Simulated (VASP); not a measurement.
These are PBEsol GGA, VASP's PBE PAW potentials (set 64) (plane waves; VASP) values and carry that method's errors.

The input files of a VASP run:

KPOINTS:
```
Automatic mesh
0
Gamma
11 11 6
0 0 0
```

### POSCAR
```
TiSe2
1
    1.6652999235    -2.8843842203     0.0000000000
    1.6652999235     2.8843842203    -0.0000000000
    0.0000000000    -0.0000000000     5.5368509296
Ti Se
1 2
Direct
  0.0000000000   0.0000000000   1.0000000000
  0.3333330000   0.6666670000   0.2830334841
  0.6666670000   0.3333330000   0.7169665159
```

INCAR:
```
ALGO=Normal
EDIFF=1E-6
EDIFFG=-0.02
ENCUT=500
GGA=PS
IBRION=2
ISIF=3
ISMEAR=1
LASPH=.True.
LCHARG=.False.
LMAXMIX=4
LREAL=.False.
LWAVE=.False.
NELM=100
NSW=40
PREC=Accurate
PSTRESS=200
SIGMA=0.1
SYSTEM=TiSe2
```

POTCAR, in this order: Ti_sv Se (PBE.64 set). Program: vasp_std.

Energy and stress use the plane-wave basis of the starting cell. Without a dispersion term in the relaxation, distances and binding between the weakly bound layers, chains or molecules are unreliable, and so is what depends on them.

**Question.** What does the run give for the energy per atom (σ→0), volume per atom, band gap (on the k-mesh)?

**Answer.** 
- energy per atom (σ→0) = -6.282 eV/atom
- band gap (on the k-mesh) = none (metal, semimetal or under 0.01 eV)
- volume per atom = 16.32 Å^3/atom

File OSZICAR:
```
...
DAV:   1    -0.188468455862E+02   -0.12242E-01   -0.29314E-02  2928   0.233E+00    0.269E-01
DAV:   2    -0.188466612375E+02    0.18435E-03   -0.17376E-02  3432   0.119E+00    0.160E-01
DAV:   3    -0.188460312005E+02    0.63004E-03   -0.59578E-03  3544   0.533E-01    0.677E-02
DAV:   4    -0.188459632864E+02    0.67914E-04   -0.47049E-04  4056   0.204E-01    0.244E-02
DAV:   5    -0.188459684111E+02   -0.51247E-05   -0.27278E-05  2904   0.539E-02    0.127E-02
DAV:   6    -0.188459713379E+02   -0.29268E-05   -0.12241E-05  4192   0.228E-02    0.360E-03
DAV:   7    -0.188459714908E+02   -0.15285E-06   -0.12085E-06  1776   0.708E-03
  11 F= -.12734752E+02 E0= -.12734776E+02  d E =-.706890E-04
```

The compound is TiSe2 in the 1T layered structure. This run relaxes it under an external pressure of 20 GPa. F and E0 in the last line of OSZICAR therefore include the pressure–volume term (they are enthalpies), while the energy per atom above leaves it out. Symmetry was kept, so distortions that lower it aren't found.
